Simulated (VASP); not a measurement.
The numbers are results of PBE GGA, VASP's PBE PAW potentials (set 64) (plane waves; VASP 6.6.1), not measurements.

VASP ran on this input.

POSCAR:
```
PtAs2
1
    6.0183570000     0.0000000000     0.0000000000
    0.0000000000     6.0183570000     0.0000000000
    0.0000000000     0.0000000000     6.0183570000
As Pt
8 4
Direct
  0.6170000000   0.8830000000   0.1170000000
  0.1170000000   0.6170000000   0.8830000000
  0.6170000000   0.6170000000   0.6170000000
  0.3830000000   0.3830000000   0.3830000000
  0.8830000000   0.1170000000   0.6170000000
  0.8830000000   0.3830000000   0.1170000000
  0.1170000000   0.8830000000   0.3830000000
  0.3830000000   0.1170000000   0.8830000000
  0.0000000000   0.5000000000   0.5000000000
  0.5000000000   0.0000000000   0.5000000000
  0.0000000000   0.0000000000   0.0000000000
  0.5000000000   0.5000000000   0.0000000000
```

KPOINTS:
```
Automatic mesh
0
Gamma
1 1 1
0 0 0
```

### INCAR
```
SYSTEM=PtAs2
PREC=Accurate; ENCUT=180; LREAL=.FALSE.
LASPH=.TRUE.
EDIFF=1E-6; NELM=100; ALGO=Normal
LMAXMIX=6
ISMEAR=1; SIGMA=0.272
GGA=PE
ISIF=2
LWAVE=.FALSE.; LCHARG=.FALSE.
```

POTCAR, in this order: As Pt (PBE.64 set). Program: vasp_std.

The resulting files:

OUTCAR:
```
 ion  position               nearest neighbor table
   1  0.617  0.883  0.117-   8 2.44  10 2.51  11 2.51  12 2.51
   2  0.117  0.617  0.883-   6 2.44   9 2.51  11 2.51  12 2.51
   3  0.617  0.617  0.617-   4 2.44   9 2.51  10 2.51  12 2.51
   4  0.383  0.383  0.383-   3 2.44   9 2.51  10 2.51  12 2.51
   5  0.883  0.117  0.617-   7 2.44   9 2.51  10 2.51  11 2.51
   6  0.883  0.383  0.117-   2 2.44   9 2.51  11 2.51  12 2.51
   7  0.117  0.883  0.383-   5 2.44   9 2.51  10 2.51  11 2.51
   8  0.383  0.117  0.883-   1 2.44  10 2.51  11 2.51  12 2.51
   9  0.000  0.500  0.500-   2 2.51   3 2.51   4 2.51   5 2.51   6 2.51   7 2.51
  10  0.500  0.000  0.500-   1 2.51   3 2.51   4 2.51   5 2.51   7 2.51   8 2.51
  11  0.000  0.000  0.000-   1 2.51   2 2.51   5 2.51   6 2.51   7 2.51   8 2.51
  12  0.500  0.500  0.000-   1 2.51   2 2.51   3 2.51   4 2.51   6 2.51   8 2.51
  LATTYP: Found a simple cubic cell.
 ALAT       =     6.0183570000
 Subroutine PRICEL returns:
 Original cell was already a primitive cell.
 Subroutine GETGRP returns: Found 24 space group operations
The static configuration has the point symmetry S_6 .
 The point group associated with its full space group is T_h .
The dynamic configuration has the point symmetry S_6 .
 Subroutine INISYM returns: Found 24 space group operations
 Subroutine IBZKPT returns following result:
 Found      1 irreducible k-points:

 Following reciprocal coordinates:
            Coordinates               Weight
  0.000000  0.000000  0.000000      1.000000
   k-points           NKPTS =      1   k-points in BZ     NKDIM =      1   number of bands    NBANDS=     48
   number of dos      NEDOS =    301   number of ions     NIONS =     12
   total plane-waves  NPLWV =  21952
   dimension x,y,z NGX =    28 NGY =   28 NGZ =   28
   dimension x,y,z NGXF=    56 NGYF=   56 NGZF=   56
   ions per type =               8   4
   PREC   = accura    normal or accurate (medium, high low for compatibility)
   ISTART =      0    job   : 0-new  1-cont  2-samecut
   ICHARG =      2    charge: 1-file 2-atom 10-const
   ISPIN  =      1    spin polarized calculation?
   LNONCOLLINEAR =      F non collinear calculations
   LSORBIT =      F    spin-orbit coupling
...
```

OSZICAR:
```
       N       E                     dE             d eps       ncg     rms          rms(c)
DAV:   1     0.176151610617E+03    0.17615E+03   -0.19002E+04   104   0.619E+02
DAV:   2    -0.708292710291E+02   -0.24698E+03   -0.23575E+03   120   0.162E+02
DAV:   3    -0.798476389497E+02   -0.90184E+01   -0.89216E+01   112   0.323E+01
DAV:   4    -0.800129176379E+02   -0.16528E+00   -0.16519E+00   128   0.410E+00
DAV:   5    -0.800141574278E+02   -0.12398E-02   -0.12397E-02   112   0.409E-01    0.267E+01
DAV:   6    -0.750428765793E+02    0.49713E+01   -0.26412E+01   112   0.210E+01    0.682E+00
DAV:   7    -0.745461157421E+02    0.49676E+00   -0.27241E+00   104   0.557E+00    0.444E+00
DAV:   8    -0.743731617691E+02    0.17295E+00   -0.37869E-01   112   0.252E+00    0.676E-01
DAV:   9    -0.743711181355E+02    0.20436E-02   -0.27630E-02   112   0.589E-01    0.323E-01
DAV:  10    -0.743709184951E+02    0.19964E-03   -0.22919E-03   112   0.171E-01    0.107E-01
DAV:  11    -0.743710021406E+02   -0.83646E-04   -0.23213E-04   112   0.553E-02    0.436E-02
DAV:  12    -0.743710078002E+02   -0.56596E-05   -0.56938E-05   112   0.314E-02    0.484E-03
DAV:  13    -0.743710084460E+02   -0.64581E-06   -0.46641E-06   104   0.808E-03
   1 F= -.74371008E+02 E0= -.74387099E+02  d E =0.482712E-01
```

**OUTCAR**
```
------------------------ aborting loop because EDIFF is reached ----------------------------------------
  FORCE on cell =-STRESS in cart. coord.  units (eV):
  Direction    XX          YY          ZZ          XY          YZ          ZX
  --------------------------------------------------------------------------------------
  Total      -30.6353714    -30.6353714    -30.6353714     -0.0000000     -0.0000000     -0.0000000
  in kB     -225.1644874   -225.1644874   -225.1644874     -0.0000000     -0.0000000     -0.0000000
  external PRESSURE =    -225.1644874 kB  Pullay stress =       0.0000000 kB
  volume of cell :      217.99
      direct lattice vectors                 reciprocal lattice vectors
     6.018357000  0.000000000  0.000000000     0.166158305  0.000000000  0.000000000
     0.000000000  6.018357000  0.000000000     0.000000000  0.166158305  0.000000000
     0.000000000  0.000000000  6.018357000     0.000000000  0.000000000  0.166158305
  FREE ENERGIE OF THE ION-ELECTRON SYSTEM (eV)
  ---------------------------------------------------
  free  energy   TOTEN  =       -74.3710084460 eV

  energy  without entropy=      -74.4192796368  energy(sigma->0) =      -74.38709884
```
(Selected blocks of OUTCAR.)

At this cut-off the stress carries a Pulay error, which pulls relaxed volumes low.

The structure is a typed PtAs2 crystal. The cell was not relaxed at this level. The k-mesh is coarse (spacing up to 1.04 per Å, 2π included), so the numbers may not be converged in it. The run is one of a series of settings (ENCUT = 180, ISMEAR = 1, SIGMA = 0.272, KPOINTS 1×1×1 Γ-centred mesh against the base run), some of them coarse on purpose.
